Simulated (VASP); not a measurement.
Consider the following.

```yaml
crystal:
  lattice:
    - [0.00000, 2.05057, 2.05057]
    - [2.05057, 0.00000, 2.05057]
    - [2.05057, 2.05057, 0.00000]
  atoms:
    - { symbol: Ag, position: [0.00000, 0.00000, 0.00000] }
```

Computed with r2SCAN meta-GGA, VASP's PBE PAW potentials (set 64) (plane waves; VASP 6.6.1). Numerical set-up: 480 eV cut-off, 18×18×18 Γ-centred mesh, first-order Methfessel-Paxton smearing of 0.10 eV, potentials Ag.

Each row applies one change to this cell, which was relaxed at other settings and keeps the small stress of the first row; at a fixed cut-off the stress holds a Pulay part, so it need not integrate to ΔE exactly. Stress is in GPa, positive when the cell is compressed.

```tsv
change	ΔE (meV/atom)	σxx	σyy	σzz	largest shear component, with its sign (GPa)	largest force (eV/Å)
none	0.0	0.39	0.39	0.39	0.00	0.000
isotropic strain of +0.5 %	0.6	-1.14	-1.14	-1.14	0.00	0.000
isotropic strain of -0.5 %	2.0	2.07	2.07	2.07	0.00	0.000
isotropic strain of +1.0 %	(withheld)	(withheld)	(withheld)	(withheld)	(withheld)	(withheld)
isotropic strain of -1.0 %	(withheld)	(withheld)	(withheld)	(withheld)	(withheld)	(withheld)
isotropic strain of +1.5 %	8.9	-3.80	-3.80	-3.80	0.00	0.000
isotropic strain of -1.5 %	14.5	5.93	5.93	5.93	0.00	0.000
isotropic strain of +2.0 %	16.2	-4.94	-4.94	-4.94	0.00	0.000
isotropic strain of -2.0 %	25.4	8.13	8.13	8.13	0.00	0.000
isotropic strain of +2.5 %	25.3	-5.97	-5.97	-5.97	0.00	0.000
isotropic strain of -2.5 %	39.8	10.53	10.53	10.53	0.00	0.000
isotropic strain of +3.0 %	36.3	-6.91	-6.91	-6.91	0.00	0.000
isotropic strain of -3.0 %	57.8	13.13	13.13	13.13	0.00	0.000
```

Problem. What belongs in the gaps?

Solution. 
- isotropic strain of +1.0 %, ΔE (meV/atom): 3.6
- isotropic strain of +1.0 %, σxx: -2.53
- isotropic strain of +1.0 %, σyy: -2.53
- isotropic strain of +1.0 %, σzz: -2.53
- isotropic strain of +1.0 %, largest shear component, with its sign (GPa): 0.00
- isotropic strain of +1.0 %, largest force (eV/Å): 0.000
- isotropic strain of -1.0 %, ΔE (meV/atom): 6.7
- isotropic strain of -1.0 %, σxx: 3.92
- isotropic strain of -1.0 %, σyy: 3.92
- isotropic strain of -1.0 %, σzz: 3.92
- isotropic strain of -1.0 %, largest shear component, with its sign (GPa): 0.00
- isotropic strain of -1.0 %, largest force (eV/Å): 0.000

Failed runs are left out, and for metals the shear rows, which the mesh's noise covers.

The compound is Ag in the fcc structure.
